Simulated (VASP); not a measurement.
A convergence study with VASP on CdSe (space group no. 216 when undisturbed): a few settings are varied, all else stays as given below, so the limit is that of these other settings. One atom is moved off its site, so that forces are finite.

```
CELL_PARAMETERS angstrom
      0.00000     3.04013     3.04013
      3.04013     0.00000     3.04013
      3.04013     3.04013     0.00000
ATOMIC_POSITIONS crystal
  Cd 0.00475 0.00475 0.00475
  Se 0.25000 0.25000 0.25000
```

Level of theory: LDA (Ceperley-Alder, Perdew-Zunger), VASP's LDA PAW potentials (set 64) (plane waves; VASP). The last row used: 300 eV cut-off, 7×7×7 Γ-centred mesh, Fermi-Dirac smearing of 0.010 eV, potentials Cd Se.

Gaps are read on the run's mesh, which can miss a band edge.

```csv
setting,E (eV/atom),pressure (GPa),gap on the mesh (eV),irreducible k-points
EDIFF = 1E-01,-3.3739,1.20,0.344,44
EDIFF = 1E-02,-3.3725,-3.01,0.348,44
EDIFF = 1E-03,-3.3724,-1.15,0.341,44
EDIFF = 1E-04,-3.3724,-1.47,0.345,44
EDIFF = 1E-05,-3.3724,-1.53,0.345,44
EDIFF = 1E-06,-3.3724,-1.46,0.344,44
EDIFF = 1E-07,-3.3724,-1.47,0.344,44
EDIFF = 1E-08,-3.3724,-1.47,0.344,44
EDIFF = 1E-10,-3.3724,-1.47,0.344,44
EDIFF = 1E-12,-3.3724,-1.47,0.344,44
```

Left out are rungs that failed or repeat a setting and relaxations that didn't move; long series are thinned to 24 rows.

The structure is a typed CdSe crystal (space group no. 216). The cell was not relaxed at this level, it is distorted from the ideal structure.
